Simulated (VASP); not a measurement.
All values below come from HSE06 screened hybrid, VASP's PBE PAW potentials (set 64) (plane waves; VASP).

Input for VASP

### INCAR
```
! general
SYSTEM  =Al35N36
PREC    =Normal
ENCUT   =400
LREAL   =Auto
LASPH   =.TRUE.
ISYM    =0
NELECT  =288.0

! electronic loop
EDIFF   =1E-5
NELM    =50
NELMIN  =4
ALGO    =Normal

! smearing
ISMEAR  =0
SIGMA   =0.05

! functional
GGA     =PE
LHFCALC =.TRUE.
AEXX    =0.25
HFSCREEN=0.2
PRECFOCK=Fast

! ions
ISIF    =0

! output
LWAVE   =.FALSE.
LCHARG  =.FALSE.
```

File POSCAR:
```
Al35N36
1
    4.6932676572    -8.1289780179     0.0000000000
    4.6932676572     8.1289780179     0.0000000000
    0.0000000000     0.0000000000    10.0192026156
Al N
35 36
Direct
  0.2221871588   0.1114310306   0.2507234538
  0.1096935188   0.2214927219   0.0007011566
  0.2225299193   0.1120257415   0.7482264337
  0.1141913617   0.2279730616   0.4977461987
  0.2248993648   0.4456658801   0.2528501941
  0.1097164802   0.5545901565   0.0006729093
  0.2234779834   0.4449529354   0.7492482396
  0.1142347328   0.5527090083   0.4977446585
  0.2222327646   0.7771966554   0.2507403112
  0.1108073214   0.8885636388   0.9996315050
  0.2225587873   0.7769636727   0.7481905681
  0.1108354707   0.8885850847   0.4993053622
  0.5538066107   0.1101307059   0.2539886161
  0.4447920202   0.2214981492   0.0006351895
  0.5546047674   0.1105540818   0.7478355042
  0.4467484537   0.2279063357   0.4977026518
  0.5538332825   0.4456726578   0.2527252378
  0.4441380678   0.5552833557   0.9845096319
  0.5544800668   0.4449445406   0.7492206431
  0.5537935434   0.7745575278   0.2527564819
  0.4447968256   0.8897497061   0.0006677013
  0.5545080358   0.7759823831   0.7493187816
  0.4467764996   0.8852206391   0.4977558108
  0.8893080118   0.1101500186   0.2539625866
  0.7774672543   0.2219069336   0.0006112186
  0.8889410683   0.1105267567   0.7478397875
  0.7775105001   0.2219669052   0.4978366619
  0.8892979803   0.4455307313   0.2538757367
  0.7779318567   0.5545951562   0.0005942346
  0.8889090300   0.4447809010   0.7477889091
  0.7715057884   0.5526483775   0.4976789649
  0.8879829866   0.7772107177   0.2507261666
  0.7780028079   0.8897313469   0.0006744675
  0.8874723679   0.7769448403   0.7481716992
  0.7714898424   0.8852282882   0.4977256543
  0.2213721240   0.1097866918   0.4416988091
  0.1098219632   0.2191865438   0.1897142371
  0.2217306524   0.1104885595   0.9400243507
  0.1105936145   0.2213127200   0.6912976358
  0.1994997896   0.4329050598   0.4329509859
  0.1098735787   0.5570940399   0.1897004188
  0.2136939046   0.4400105737   0.9433269132
  0.1106067136   0.5557121701   0.6912957690
  0.2214366326   0.7779855062   0.4416853273
  0.1107827460   0.8885831037   0.1907319960
  0.2217823468   0.7776478002   0.9399698693
  0.1108454593   0.8886371048   0.6913549777
  0.5528192505   0.1095991870   0.4441937072
  0.4423236533   0.2191972991   0.1896478150
  0.5558874271   0.1111492352   0.9401180495
  0.4437469008   0.2213461306   0.6912529212
  0.5666257909   0.4329464744   0.4327631333
  0.4441406383   0.5552910621   0.1822564392
  0.5593700528   0.4400712216   0.9432777021
  0.4441865616   0.5553519589   0.7326676984
  0.5665002917   0.7999791714   0.4327939941
  0.4423542865   0.8895976103   0.1896753154
  0.5594396634   0.7857620835   0.9434008612
  0.4438163754   0.8888913983   0.6912965861
  0.8897984370   0.1096265721   0.4441484597
  0.7774417339   0.2219064857   0.1928930214
  0.8882737254   0.1111221052   0.9401166337
  0.7774670193   0.2219253672   0.6909209318
  0.8898595823   0.4466172818   0.4441244012
  0.7803036035   0.5571378778   0.1896099093
  0.8882729264   0.4434982044   0.9401243094
  0.7781119947   0.5556864350   0.6912468709
  0.8896029158   0.7780172881   0.4416721831
  0.7803090921   0.8896161140   0.1896699856
  0.8889218517   0.7776453445   0.9399594697
  0.7781141683   0.8888615746   0.6912869835
```

KPOINTS:
```
Automatic mesh
0
gamma
  1 1 1
0 0 0
```

POTCAR, in this order: Al N (PBE.64 set). Program: vasp_gam. Read from the step before: WAVECAR.

The run wrote:

File OUTCAR:
```
 ion  position               nearest neighbor table
   1  0.222  0.111  0.251-  37 1.89  49 1.89  45 1.91  36 1.91  16 3.08   4 3.08  12 3.08   2 3.09
                            14 3.09  10 3.10  24 3.12  13 3.12   5 3.12  17 3.13  32 3.14   9 3.14
   2  0.110  0.221  0.001-  42 1.87  37 1.89  62 1.90  38 1.91   1 3.09  26 3.10   7 3.11  24 3.11
                             3 3.11  33 3.11   5 3.12  25 3.12   6 3.13  10 3.13  18 3.14  14 3.15
   3  0.223  0.112  0.748-  39 1.89  51 1.89  47 1.90  38 1.92  12 3.09   4 3.10  16 3.10  10 3.11
                            14 3.11   2 3.11  19 3.12   7 3.12  15 3.12  26 3.12  34 3.15  11 3.15
   4  0.114  0.228  0.498-  40 1.80  60 1.90  36 1.92  39 1.94   5 3.03   8 3.05  24 3.05   1 3.08
                             7 3.08   3 3.10  26 3.10  16 3.12  27 3.13  12 3.17  35 3.22
   5  0.225  0.446  0.253-  40 1.82  53 1.92  41 1.95  37 1.95   4 3.03   8 3.03  20 3.09  17 3.09
                             6 3.12   2 3.12   9 3.12   1 3.12  28 3.15  24 3.15  18 3.23
   6  0.110  0.555  0.001-  42 1.87  41 1.89  66 1.90  46 1.91   9 3.09  30 3.11   7 3.11  28 3.11
                            11 3.11  29 3.11   5 3.12  25 3.12   2 3.13  10 3.13  18 3.14  21 3.15
   7  0.223  0.445  0.749-  55 1.80  43 1.91  39 1.91  42 1.95  18 2.96   4 3.08   8 3.08   6 3.11
                             2 3.11  19 3.11  22 3.11   3 3.12  11 3.12  26 3.14  30 3.14
   8  0.114  0.553  0.498-  40 1.80  64 1.90  44 1.92  43 1.94   5 3.03   4 3.05  28 3.05   9 3.08
                             7 3.08  11 3.10  30 3.10  23 3.12  27 3.13  12 3.17  31 3.22
   9  0.222  0.777  0.251-  41 1.89  57 1.89  45 1.91  44 1.91   8 3.08  23 3.08  12 3.08  21 3.09
                             6 3.09  10 3.10  13 3.12  28 3.12   5 3.12  20 3.12  32 3.14   1 3.14
  10  0.111  0.889  1.000-  70 1.90  46 1.90  38 1.90  45 1.91   9 3.10  32 3.10   1 3.10  11 3.11
                            34 3.11   3 3.11  33 3.13  21 3.13  29 3.13   6 3.13  14 3.13   2 3.13
  11  0.223  0.777  0.748-  43 1.89  59 1.89  47 1.90  46 1.92  12 3.08  23 3.10   8 3.10  10 3.11
                            21 3.11   6 3.11  22 3.12   7 3.12  15 3.12  30 3.12   3 3.15  34 3.15
  12  0.111  0.889  0.499-  36 1.89  44 1.89  68 1.89  47 1.92   9 3.08   1 3.08  32 3.08  34 3.08
                            11 3.08   3 3.09   8 3.17  16 3.17  23 3.17  31 3.17  35 3.17   4 3.17
...
```

OSZICAR:
```
       N       E                     dE             d eps       ncg     rms          rms(c)
DAV:   1    -0.592831054863E+03   -0.59283E+03   -0.17723E+01   441   0.862E+00    0.496E+01
DAV:   2    -0.592949127344E+03   -0.11807E+00   -0.35603E-01   414   0.144E+00    0.341E+01
DAV:   3    -0.592929499590E+03    0.19628E-01   -0.12496E-02   432   0.323E-01    0.211E+01
DAV:   4    -0.592921871912E+03    0.76277E-02   -0.47753E-03   414   0.164E-01    0.125E+01
DAV:   5    -0.592919381313E+03    0.24906E-02   -0.90737E-04   414   0.714E-02    0.731E+00
DAV:   6    -0.592918513523E+03    0.86779E-03   -0.27705E-04   414   0.415E-02    0.423E+00
DAV:   7    -0.592918228873E+03    0.28465E-03   -0.92332E-05   414   0.268E-02    0.244E+00
DAV:   8    -0.592918135545E+03    0.93328E-04   -0.36829E-05   342   0.186E-02    0.141E+00
DAV:   9    -0.592918108242E+03    0.27303E-04   -0.18047E-05   261   0.135E-02    0.814E-01
DAV:  10    -0.592918101453E+03    0.67897E-05   -0.82375E-06   225   0.870E-03
   1 F= -.59291810E+03 E0= -.59291810E+03  d E =-.260010E-13
```

**OUTCAR**
```
------------------------ aborting loop because EDIFF is reached ----------------------------------------
  volume of cell :      764.49
      direct lattice vectors                 reciprocal lattice vectors
     4.693267657 -8.128978018  0.000000000     0.106535582 -0.061508347  0.000000000
     4.693267657  8.128978018  0.000000000     0.106535582  0.061508347  0.000000000
     0.000000000  0.000000000 10.019202616     0.000000000  0.000000000  0.099808342
  FREE ENERGIE OF THE ION-ELECTRON SYSTEM (eV)
  ---------------------------------------------------
  free  energy   TOTEN  =      -592.9181014528 eV

  energy  without entropy=     -592.9181014528  energy(sigma->0) =     -592.91810145

  exchange ACFDT corr.  =         0.00000000  see jH, gK, PRB 81, 115126
```
(Selected blocks of OUTCAR.)

### OUTCAR
```
 val. band max:        6.2947454626   @ k =   0.0000   0.0000   0.0000

 cond. band min:      10.3124880754   @ k =   0.0000   0.0000   0.0000


 Fermi energy:         6.5606906711

 k-point     1 :       0.0000    0.0000    0.0000
  band No.  band energies     occupation
      1     -11.8762      2.00000
      2     -10.9569      2.00000
      3     -10.8632      2.00000
      4     -10.7183      2.00000
      5     -10.6453      2.00000
      6     -10.6448      2.00000
      7     -10.5170      2.00000
      8     -10.5163      2.00000
      9     -10.2963      2.00000
     10     -10.0746      2.00000
     11      -9.9519      2.00000
     12      -9.9311      2.00000
     13      -9.9309      2.00000
     14      -9.9167      2.00000
     15      -9.9155      2.00000
     16      -9.8784      2.00000
     17      -9.8780      2.00000
     18      -9.6716      2.00000
     19      -9.6706      2.00000
     20      -9.6501      2.00000
     21      -9.6000      2.00000
     22      -9.4368      2.00000
     23      -9.3703      2.00000
     24      -9.3695      2.00000
     25      -9.3006      2.00000
     26      -9.2030      2.00000
     27      -9.1653      2.00000
     28      -9.1147      2.00000
     29      -9.1134      2.00000
     30      -9.0304      2.00000
     31      -9.0291      2.00000
     32      -8.9832      2.00000
     33      -8.3932      2.00000
     34      -7.9620      2.00000
     35      -7.9557      2.00000
     36      -7.9542      2.00000
     37      -1.6403      2.00000
     38      -0.5871      2.00000
     39      -0.5825      2.00000
     40      -0.5816      2.00000
     41      -0.5412      2.00000
     42      -0.5190      2.00000
     43      -0.4880      2.00000
     44      -0.4874      2.00000
     45      -0.4814      2.00000
     46      -0.4356      2.00000
     47      -0.4348      2.00000
     48      -0.4316      2.00000
     49      -0.4314      2.00000
     50      -0.3836      2.00000
     51      -0.3831      2.00000
...
```

The cell is charged, with a uniform compensating background. The supercell is sampled at Γ alone, which is coarse: total energies, pressure and levels can be off, energies of defects by several tenths of an eV.

The cell is a supercell with a defect, built from AlN (wurtzite): vac_Al, charge -3. The cell's shape comes from a PBE relaxation. The run is not spin-polarised, so no state with unpaired spins was tried.
